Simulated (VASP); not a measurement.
Consider the following.

```xyz
3
Lattice="3.4268 0.0000 0.0000 -1.7134 2.9677 0.0000 0.0000 0.0000 19.5788" Properties=species:S:1:pos:R:3 pbc="T T T"
S      1.7134     0.9892     8.3093
S      0.0000     1.9785    11.2695
Ti     0.0000     0.0000     9.7894
```

Method: r2SCAN meta-GGA, VASP's PBE PAW potentials (set 64) (plane waves; VASP 6.6.1). Numerical set-up: PREC = Normal, EDIFF = 1E-5, 400 eV cut-off, 18×18×1 Γ-centred mesh, first-order Methfessel-Paxton smearing of 0.10 eV, potentials S Ti_sv.

Question: The ions and cell shape at fixed volume are relaxed. What does this cell relax into?

Answer: 
```xyz
3
Lattice="3.4262 0.0000 0.0000 -1.7131 2.9671 0.0000 0.0000 0.0000 19.5866" Properties=species:S:1:pos:R:3 pbc="T T T"
S      1.7131     0.9890     8.3896
S      0.0000     1.9781    11.1970
Ti     0.0000     0.0000     9.7933
```

Question: How much energy does the relaxation gain?

Answer: The energy (σ→0) changes by -26.3 meV/atom, in 8 ionic steps.

The cell is a sheet with vacuum, built from TiS2 (1T layered).
